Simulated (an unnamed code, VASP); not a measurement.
**Cross-check of MgIn2Se2I2 between VASP and the unnamed code**

One calculation is typed for both programs; each brings its own data sets. How far apart do they land? Of the first pair: The structure shown is the start of the unnamed-code relaxation below; VASP solves that cell, so the two are compared at the walk's first step.

Calculated with the unnamed code; plane waves, with VASP 6.6.1 beside it; PBE with D3(BJ).

**1. Set-up**

The cell holds 7 atoms: 1 Mg, 2 I, 2 In and 2 Se. Cell: a = 4.150 Å, b = 4.150 Å, c = 50.900 Å, α = 90.0°, β = 90.0°, γ = 120.0°. Vacuum lies along c.

**2. The unnamed code: relaxation, PBE with D3(BJ)**

The unnamed code runs on its default PAW (the set named soft_2) files.

The two programs are compared at the cell with which this relaxation starts, whose forces are those of its first step.

File input.yaml:

```yaml
crystal:
  lattice:
    - [4.15, 0.0, 0.0]
    - [-2.075, 3.5940054257, 0.0]
    - [0.0, 0.0, 50.9]
  atoms:
    - { symbol: Mg, position: [0.0, 0.0, 0.4164047152] }
    - { symbol: I, position: [0.3333333333, 0.6666666667, 0.4492141454] }
    - { symbol: I, position: [0.6666666667, 0.3333333333, 0.3835952849] }
    - { symbol: In, position: [0.3333333333, 0.6666666667, 0.5914538311] }
    - { symbol: In, position: [0.3333333333, 0.6666666667, 0.5360510805] }
    - { symbol: Se, position: [0.6666666667, 0.3333333333, 0.6164047151] }
    - { symbol: Se, position: [0.6666666667, 0.3333333333, 0.5111001964] }
  periodic: [true, true, false]
kpoints:
  mp_grid: { grid: [6, 6, 1] }
hamiltonian:
  xc: pbe
  dispersion: d3bj
scf:
  occupations: { method: fermi_dirac, width: 0.02 }
relax:
  f_tol: 0.01
  max_steps: 100
  cell: {}
```

On the command line:

```console
$ dft run input.yaml --threads 4 --pin off --max-ram 17510MiB --backend cpu --events-out ev --progress --plain --runs-dir out
```

Numbers of over 12 decimals in the logs are rounded to 6 here.

Log:

```text
Engine: dft, aarch64-unknown-linux-gnu
Pseudopotentials: kind: paw
Pseudopotential: Mg, paw, valence charge 10, recommended cutoff 420 eV (normal), Mg.paw
Pseudopotential: I, paw, valence charge 17, recommended cutoff 420 eV (normal), I.paw
Pseudopotential: In, paw, valence charge 13, recommended cutoff 420 eV (normal), In.paw
Pseudopotential: Se, paw, valence charge 16, recommended cutoff 420 eV (normal), Se.paw
Functional definition: PBE
  parameter kappa = 0.804
  parameter beta = 0.066725
  exchange = pbe_x(kappa = kappa, mu = beta*pi^2/3)
  correlation = pbe_c(beta = beta)
Crystal: 7 atoms, lattice volume = 759.180 Å³
Basis set: ecut = 420 eV, 14637 PW (Γ), exchange–correlation on 60×60×720 points (8 copies of the dense FFT grid, shifted against one another)
Bands: 62, of which v1, the nominal top of the filled ones, is band 51 counted from 1 (50 counted from 0)
Symmetry: 6 space group operations
Space group: P3m1 (ITA 156), of the structure as read, at distance tolerance 9.1e-5 Å
k-points: 7 of 36 (time reversal used)
Non-local potential: Mg, projectors of the file, l = 0: 3, l = 1: 2, l = 2: 1
Non-local potential: I, projectors of the file, l = 0: 2, l = 1: 2, l = 2: 2, l = 3: 2
Non-local potential: In, projectors of the file, l = 0: 2, l = 1: 2, l = 2: 2, l = 3: 2
Non-local potential: Se, projectors of the file, l = 0: 2, l = 1: 2, l = 2: 3, l = 3: 1
PAW form: soft (Blöchl's): semilocal exchange-correlation on the pseudo side does not see the compensation charge
PAW one-centre angular grid: Mg, 110 points (default); XC on 64 Gauss nodes
PAW one-centre angular grid: I, 590 points (default); XC on 64 Gauss nodes
PAW one-centre angular grid: In, 590 points (default); XC on 64 Gauss nodes
PAW one-centre angular grid: Se, 590 points (default); XC on 64 Gauss nodes
Initial density: superposition of atomic densities (neutral atoms: chi_scale 0, normalization atom), corrected by the library's trained network
Initial wavefunctions: pseudopotential atomic-orbital guess
Functional: x = pbe(κ = 0.804, μ = 0.219515), c = pbe(β = 0.066725)
SCF iter   1: F=—  HF=-39090.471017 eV  |F-HF|=—  |Δ(HF+E_count)|=         —  Δρ=9.01e-4  dr2=6.35e-2  ethr=1.77e-3  ⟨swp⟩=17.4  Hψ=2610  notcnv=0  defer=8
preconditioner: auto → Resta (q_TF=auto, 1.953 Å⁻¹)  ε∞=1.6  [insulator: Δε(μ)=1.229 eV  Ē_g=12.729 eV  σ=0.020 eV  W_gap=1.00  n_scr=120 (ndim 8)  ℏωp=9.9 eV  f_vac=0.698  D(μ)=0.00/eV (n_scr^D=0)  ε∞_Penn≈1.6  vacuum switching on, ρ_ref=1.2e-2 e/Å³]
SCF iter   2: F=—  HF=-39090.495982 eV  |F-HF|=—  |Δ(HF+E_count)|=   2.50e-2  Δρ=1.58e-3  dr2=3.14e-1  ethr=6.23e-5  ⟨swp⟩=5.0  Hψ=935  notcnv=0  defer=31
SCF iter   3: F=—  HF=-39090.468138 eV  |F-HF|=—  |Δ(HF+E_count)|=   2.78e-2  Δρ=3.56e-4  dr2=7.04e-3  ethr=6.23e-5  ⟨swp⟩=5.6  Hψ=606  notcnv=0  defer=32
SCF iter   4: F=—  HF=-39090.467961 eV  |F-HF|=—  |Δ(HF+E_count)|=   1.77e-4  Δρ=1.47e-4  dr2=5.37e-4  ethr=6.90e-6  ⟨swp⟩=3.1  Hψ=689  notcnv=0  defer=34
SCF iter   5: F=—  HF=-39090.468004 eV  |F-HF|=—  |Δ(HF+E_count)|=   4.28e-5  Δρ=7.94e-5  dr2=4.88e-5  ethr=5.26e-7  ⟨swp⟩=3.0  Hψ=645  notcnv=0  defer=34
SCF iter   6: F=—  HF=-39090.467765 eV  |F-HF|=—  |Δ(HF+E_count)|=   2.39e-4  Δρ=2.92e-5  dr2=8.28e-6  ethr=4.79e-8  ⟨swp⟩=2.7  Hψ=749  notcnv=0  defer=34
SCF iter   7: F=—  HF=-39090.467774 eV  |F-HF|=—  |Δ(HF+E_count)|=   9.49e-6  Δρ=1.10e-5  dr2=2.66e-6  ethr=8.12e-9  ⟨swp⟩=2.7  Hψ=716  notcnv=0  defer=34
SCF iter   8: F=—  HF=-39090.467775 eV  |F-HF|=—  |Δ(HF+E_count)|=   7.86e-7  Δρ=5.78e-6  dr2=8.04e-7  ethr=2.61e-9  ⟨swp⟩=2.7  Hψ=631  notcnv=0  defer=34
SCF iter   9: F=-39090.467775 eV  HF=-39090.467775 eV  |F-HF|=8.50e-8  |Δ(HF+E_count)|=   9.53e-8  Δρ=1.77e-6  dr2=3.01e-8  ethr=9.80e-11  ⟨swp⟩=4.7  Hψ=1923  notcnv=0
SCF 1 converged in 9 iterations: F = -39090.467775 eV  dr2 = 3.01e-8
  greatest PAW one-centre occupation: 1.000 electrons in one spin orbital (limit 2), on the Mg atom at site 0 (counted from 0), in its partial waves of l = 0
relax step   1: F+E_penalty+E_count = -39090.46777495 eV  Δ(F+E_penalty+E_count) = +0.000e0 eV  max|allowed force component| = 2.880e-1 eV/Å  Δτ_max = 0.0000 Å  P = -2.512 N/m  Ω = 759.180 Å³  fix = [c, alpha, beta]  reactions: c -0.000 N/m  (9 SCF iters, dr2 threshold 1.00e-7 eV, accepted)
[...]
relax step   4: F+E_penalty+E_count = -39090.51915446 eV  Δ(F+E_penalty+E_count) = -1.149e-3 eV  max|allowed force component| = 5.176e-2 eV/Å  Δτ_max = 0.0442 Å  P = -0.087 N/m  Ω = 731.368 Å³  energy of the carried Pulay correction = +1.099e-3 eV  fix = [c, alpha, beta]  reactions: c -0.000 N/m  (8 SCF iters, dr2 threshold 1.31e-7 eV, accepted)
[...]
relax step   5: F+E_penalty+E_count = -39090.51978644 eV  Δ(F+E_penalty+E_count) = -6.320e-4 eV  max|allowed force component| = 3.624e-3 eV/Å  Δτ_max = 0.0219 Å  P = +0.032 N/m  Ω = 729.394 Å³  energy of the carried Pulay correction = +1.178e-3 eV  fix = [c, alpha, beta]  reactions: c +0.000 N/m  (7 SCF iters, dr2 threshold 1.67e-7 eV, accepted)
[...]
relax step   6: F+E_penalty+E_count = -39090.51856289 eV  Δ(F+E_penalty+E_count) = +1.224e-3 eV  max|allowed force component| = 3.488e-3 eV/Å  Δτ_max = 0.0000 Å  P = +0.033 N/m  Ω = 729.394 Å³  fix = [c, alpha, beta]  reactions: c +0.000 N/m  stress off target by 3.33e-2 N/m on what of the cell is left free  SCF on the basis re-selected at this cell (its energy is not comparable with the rows above)  (8 SCF iters)
basis re-selected at this cell: Δ(F+E_penalty+E_count) = +1.224e-3 eV, ΔP = +0.001 N/m vs the last step (what re-selecting the basis moved, of the pressure what is left beyond the Pulay correction that the steps carried, after the strain that the cell walked since its last selection, with what the two solves' SCF thresholds leave and, on support functions, any second-order correction that the steps lacked; it is no m [...]
SCF converged after 8 iterations
Free energy (F): -39090.518563 eV
Harris-Foulkes:  -39090.518563 eV  (|F-HF|=4.07e-10)
Internal energy: -39090.518563 eV  (E = F + TS)
E sigma→0 (E₀):  -39090.518563 eV
Fermi energy:    -5.048456 eV
--- Per-component energies (eV) ---
  E_band       = -3250.054338
  E_kinetic    = 1176.146497
  E_local      = -526433.109478  (includes V_loc(G=0)·N_el)
  E_nonlocal   = -542.658207
  E_hartree    = 262135.683860
  E_xc         = -923.705261
  E_vxc        = -688.912472  (∫ρ·V_xc dr)
  E_paw        = -22058.966087  (= ΣΔE_a)
  E_vpaw       = -1032.886813  (= ΣTr[D̂ρ^β])
  E_aug_tail   = -0.001188  (compensation charges beyond the density's cutoff)
  E_ewald      = 247557.946485
  E_disp       = -1.855183  (pairwise vdW)
  E_smearing   = -0.000000  (= −TS)
  E_closure    = 0.000000  (closes the sum)
  Σ components = -39090.518563   (vs F -39090.518563, Δ=0.00e0)
--- Forces (eV/Å), atoms counted from 1 ---
  atom   1  Mg    -0.00000000     0.00000000    -0.00118466
  atom   2  I      0.00000000     0.00000000     0.00050288
  atom   3  I     -0.00000000    -0.00000000    -0.00289340
  atom   4  In     0.00000000    -0.00000000    -0.00092779
  atom   5  In     0.00000000    -0.00000000     0.00158234
  atom   6  Se     0.00000000     0.00000000    -0.00056705
  atom   7  Se     0.00000000     0.00000000     0.00348804
  max |Σ_I F_I| component: 3.67e-7 eV/Å
--- 2D stress c σ (N/m, compression-positive) ---
        0.033293      -0.000000       0.000000
       -0.000000       0.033293       0.000000
        0.000000       0.000000       0.000000
  P = ½ c Tr σ = 0.0333 N/m
--- Relaxed structure (5 steps of the walk, 5 accepted, 1 SCFs on fresh bases) ---
  F+E_penalty+E_count = -39090.51856289 eV   max|allowed force component| = 3.488e-3 eV/Å   (the final SCF, on the basis selected at the relaxed cell)
  cell:  # Å, volume = 729.3943 Å³
    - [4.067776, 0.0, 0]
    - [-2.033888, 3.522797, 0]
    - [0, 0, 50.9]
  atoms:
    - { symbol: Mg, position: [-2.6134284940423478e-18, 0, 0.414965] }
    - { symbol: I, position: [0.333333, 0.666667, 0.448287] }
    - { symbol: I, position: [0.666667, 0.333333, 0.381531] }
    - { symbol: In, position: [0.333333, 0.666667, 0.592323] }
    - { symbol: In, position: [0.333333, 0.666667, 0.537381] }
    - { symbol: Se, position: [0.666667, 0.333333, 0.617312] }
    - { symbol: Se, position: [0.666667, 0.333333, 0.512423] }
```

Elapsed: 52 s, on 4 threads of Arm Neoverse V1, shared host; peak memory 1.4 GiB.

**3. VASP: single point, PBE with D3(BJ), start cell, pair 1**

The same cell, functional, mesh and smearing now go to VASP, with its own data sets.

Lines of VASP's logs that name or quote its potential files are left out.

File INCAR:

```
SYSTEM = MgIn2Se2I2
PREC = Accurate
ENCUT = 520
EDIFF = 1E-06
NELM = 120
ISMEAR = -1
SIGMA = 0.02
LREAL = .FALSE.
ALGO = Normal
GGA = PE
IVDW = 12
NBANDS = 34
LORBIT = 11
LWAVE = .FALSE.
LCHARG = .FALSE.
ISIF = 2
LDIPOL = .TRUE.
IDIPOL = 3
DIPOL = 0.5 0.5 0.501
LVHAR = .TRUE.
LASPH = .TRUE.
GGA_COMPAT = .FALSE.
EFERMI = MIDGAP
NELMDL = -8
KPAR = 2
```

File POSCAR:

```
MgIn2Se2I2
1.0
    4.1500000000      0.0000000000      0.0000000000
   -2.0750000000      3.5940050000      0.0000000000
    0.0000000000      0.0000000000     50.9000000000
Mg I In Se
1 2 2 2
Direct
    0.0000000000      0.0000000000      0.4164047151
    0.3333333333      0.6666666667      0.4492141454
    0.6666666667      0.3333333333      0.3835952849
    0.3333333333      0.6666666667      0.5914538310
    0.3333333333      0.6666666667      0.5360510806
    0.6666666667      0.3333333333      0.6164047151
    0.6666666667      0.3333333333      0.5111001965
```

File KPOINTS:

```
Automatic mesh
0
Gamma
6 6 1
0 0 0
```

PAW data sets: Mg, I, In_d and Se (PBE family, release 64).

On the command line:

```console
$ mpirun -np 2 vasp_std
```

Log:

```text
[banner, memory and clock lines left out]
running    2 mpi-ranks, on    1 nodes
 distrk:  each k-point on    1 cores,    2 groups
 distr:  one band on    1 cores,    1 groups

 POSCAR found type information on POSCAR MgI InSe
 POSCAR found :  4 types and       7 ions
 LDA part: xc-table for (Slater+PW92), standard interpolation
|                                                                             |
|           W    W    AA    RRRRR   N    N  II  N    N   GGGG   !!!           |
|           W    W   A  A   R    R  NN   N  II  NN   N  G    G  !!!           |
|           W    W  A    A  R    R  N N  N  II  N N  N  G       !!!           |
|           W WW W  AAAAAA  RRRRR   N  N N  II  N  N N  G  GGG   !            |
|           WW  WW  A    A  R   R   N   NN  II  N   NN  G    G                |
|           W    W  A    A  R    R  N    N  II  N    N   GGGG   !!!           |
|                                                                             |
|     One of the lattice vectors is very long (>50 A), but AMIN is rather     |
|     large. This can spoil convergence since charge sloshing might occur     |
|     along the long lattice vector. If problems with convergence are         |
|     observed, try to decrease AMIN to a smaller value (e.g. 0.01).          |
|     Note: This warning only applies if the self-consistency cycle is        |
|     used.                                                                   |
|                                                                             |

 POSCAR, INCAR and KPOINTS ok, starting setup
 FFT: planning ... GRIDC
 FFT: planning ... GRID_SOFT
 FFT: planning ... GRID
 WAVECAR not read
 entering main loop
       N       E                     dE             d eps       ncg     rms          rms(c)
DAV:   1     0.428330988683E+03    0.42833E+03   -0.19004E+04   548   0.116E+03
DAV:   2     0.328717346584E+02   -0.39546E+03   -0.38880E+03   644   0.263E+02
DAV:   3    -0.198314532803E+02   -0.52703E+02   -0.52369E+02   560   0.113E+02
DAV:   4    -0.224275078455E+02   -0.25961E+01   -0.25906E+01   646   0.324E+01
DAV:   5    -0.225046757263E+02   -0.77168E-01   -0.77143E-01   656   0.513E+00
DAV:   6    -0.225075384699E+02   -0.28627E-02   -0.28627E-02   750   0.982E-01
DAV:   7    -0.225075840031E+02   -0.45533E-04   -0.45533E-04   710   0.114E-01
DAV:   8    -0.225075856347E+02   -0.16317E-05   -0.16311E-05   694   0.210E-02    0.709E+00
DAV:   9    -0.218993664564E+02    0.60822E+00   -0.10952E+00   638   0.139E+01    0.472E+00
DAV:  10    -0.218759544945E+02    0.23412E-01   -0.73867E-01   618   0.460E+00    0.118E+00
DAV:  11    -0.218669872950E+02    0.89672E-02   -0.68331E-02   712   0.251E+00    0.668E-01
DAV:  12    -0.218682427214E+02   -0.12554E-02   -0.12535E-02   540   0.528E-01    0.163E-01
DAV:  13    -0.218683038868E+02   -0.61165E-04   -0.97738E-04   720   0.299E-01    0.102E-01
DAV:  14    -0.218684672185E+02   -0.16333E-03   -0.32841E-04   582   0.123E-01    0.365E-02
[...]
DAV:  19    -0.218685814870E+02   -0.11388E-04   -0.37865E-07   364   0.370E-03    0.213E-03
DAV:  20    -0.218686151465E+02   -0.33659E-04   -0.15760E-06   402   0.624E-03    0.130E-03
DAV:  21    -0.218686319782E+02   -0.16832E-04   -0.73985E-07   398   0.402E-03    0.166E-03
DAV:  22    -0.218686373393E+02   -0.53610E-05   -0.11956E-07   376   0.267E-03    0.668E-04
DAV:  23    -0.218686447830E+02   -0.74437E-05   -0.20528E-07   350   0.369E-03    0.547E-04
DAV:  24    -0.218686487370E+02   -0.39540E-05   -0.10506E-07   380   0.190E-03    0.695E-04
DAV:  25    -0.218686511166E+02   -0.23796E-05   -0.38649E-08   346   0.116E-03    0.210E-04
DAV:  26    -0.218686518792E+02   -0.76266E-06   -0.10343E-08   344   0.755E-04
   1 F= -.23665084E+02 E0= -.23665084E+02  d E =-.165771E-13
```

From OUTCAR (step 3):

```text
ion  position               nearest neighbor table
   1  0.000  0.000  0.416-   3 2.92   2 2.92   3 2.92   3 2.92   2 2.92   2 2.92
   2  0.333  0.667  0.449-   1 2.92   1 2.92   1 2.92
   3  0.667  0.333  0.384-   1 2.92   1 2.92   1 2.92
   4  0.333  0.667  0.591-   6 2.71   6 2.71   6 2.71   5 2.82
   5  0.333  0.667  0.536-   7 2.71   7 2.71   7 2.71   4 2.82
   6  0.667  0.333  0.616-   4 2.71   4 2.71   4 2.71
   7  0.667  0.333  0.511-   5 2.71   5 2.71   5 2.71

  LATTYP: Found a hexagonal cell.
 ALAT       =     4.1500000000
 C/A-ratio  =    12.2650602410

 Subroutine GETGRP returns: Found  6 space group operations
 (whereof  6 operations were pure point group operations)

The static configuration has the point symmetry C_3v.

 Found      7 irreducible k-points:

   k-points           NKPTS =      7   k-points in BZ     NKDIM =      7   number of bands    NBANDS=     34

   dimension x,y,z NGX =    32 NGY =   32 NGZ =  384
   dimension x,y,z NGXF=    64 NGYF=   64 NGZF=  768

   ENCUT  =  520.0 eV  38.22 Ry    6.18 a.u.   7.72  7.72 94.64*2*pi/ulx,y,z

   NELECT =      54.0000    total number of electrons

 k-points in reciprocal lattice and weights: Automatic mesh
   0.00000000  0.00000000  0.00000000       0.028
   0.16666667  0.00000000  0.00000000       0.167
   0.33333333 -0.00000000  0.00000000       0.167
   0.50000000  0.00000000  0.00000000       0.083
   0.16666667  0.16666667  0.00000000       0.167
   0.33333333  0.16666667  0.00000000       0.333
   0.33333333  0.33333333  0.00000000       0.056

 dipolmoment           0.000000      0.000000      0.015822 electrons x Angstroem

 average (electrostatic) potential at core
       1 -44.8976       2 -98.4372       3 -98.4186       4-103.8376       5-103.8561
       6 -60.6615       7 -60.7068

 E-fermi :  -2.5384

 k-point     1 :       0.0000    0.0000    0.0000
  band No.  band energies     occupation
    ...
     23      -3.8687      2.00000
     24      -3.8687      2.00000
     25      -3.8184      2.00000
     26      -3.8184      2.00000
     27      -3.1557      2.00000
     28      -1.9302      0.00000
     29      -0.8081      0.00000
     30       0.4162      0.00000
     31       1.0510      0.00000
     32       1.4157      0.00000
    ...

 k-point     2 :       0.1667    0.0000    0.0000
  band No.  band energies     occupation
    ...
     23      -4.2151      2.00000
     24      -4.1869      2.00000
     25      -4.0976      2.00000
     26      -3.9348      2.00000
     27      -3.1466      2.00000
     28      -1.1066      0.00000
     29      -0.0948      0.00000
     30       0.7382      0.00000
     31       0.9270      0.00000
     32       1.6310      0.00000
    ...

 k-point     3 :       0.3333   -0.0000    0.0000
  band No.  band energies     occupation
    ...
     23      -4.6598      2.00000
     24      -4.5107      2.00000
     25      -4.3197      2.00000
     26      -4.1846      2.00000
     27      -3.6332      2.00000
     28      -0.9862      0.00000
     29      -0.8542      0.00000
     30       0.2436      0.00000
     31       1.1799      0.00000
     32       1.2675      0.00000
    ...

 Edisp (eV)   -1.79643

  Total      -2.36261    -2.36261    -0.78772     0.00000    -0.00000    -0.00000
  in kB      -4.98606    -4.98606    -1.66241     0.00000    -0.00000    -0.00000
  external pressure =       -3.88 kB  Pullay stress =        0.00 kB

  energy-cutoff  :      520.00
  volume of cell :      759.18
      direct lattice vectors                 reciprocal lattice vectors
     4.150000000  0.000000000  0.000000000     0.240963855  0.139120563  0.000000000
    -2.075000000  3.594005000  0.000000000     0.000000000  0.278241127  0.000000000
     0.000000000  0.000000000 50.900000000     0.000000000  0.000000000  0.019646365

 POSITION                                       TOTAL-FORCE (eV/Angst)
 -----------------------------------------------------------------------------------
      0.00000      0.00000     21.19500        -0.000000     -0.000000      0.021192
     -0.00000      2.39600     22.86500         0.000000      0.000000     -0.055716
      2.07500      1.19800     19.52500        -0.000000      0.000000     -0.005678
     -0.00000      2.39600     30.10500        -0.000000      0.000000      0.144794
     -0.00000      2.39600     27.28500         0.000000      0.000000     -0.138569
      2.07500      1.19800     31.37500        -0.000000      0.000000     -0.240787
      2.07500      1.19800     26.01500        -0.000000      0.000000      0.274765
 -----------------------------------------------------------------------------------
    total drift:                                0.000001     -0.000005     -0.000244

  FREE ENERGIE OF THE ION-ELECTRON SYSTEM (eV)
  ---------------------------------------------------
  free  energy   TOTEN  =       -23.6650836577 eV

  energy  without entropy=      -23.6650836577  energy(sigma->0) =      -23.66508366

 vacuum level on the upper side and lower side of the slab         2.704         2.512

 total charge
# of ion       s       p       d       tot
------------------------------------------
    1        0.139   0.112   0.028   0.280
    2        1.507   2.822   0.014   4.343
    3        1.505   2.826   0.012   4.343
    4        0.862   0.609   9.876  11.347
    5        0.863   0.610   9.876  11.349
    6        1.471   2.310   0.018   3.798
    7        1.473   2.309   0.019   3.801
--------------------------------------------------
tot          7.821  11.598  19.843  39.262

[... 3 further parts left out ...]
```

(Continued in part 2 of 2.)

[Lines on the potential files, build, host, timing and source positions are cut from VASP's logs without a mark.]

[Logs are printed without paths, hosts, clocks, repeated set-up lines and the standing remarks that a program may print on its own settings, such as how far it seeks lower states.]

[Hosts, paths, dates, database ids (printed as entryN), source tags and the programs' standing remarks are cut or masked in the printed files.]

[VASP runs that did not converge can be left out without a line of their own.]
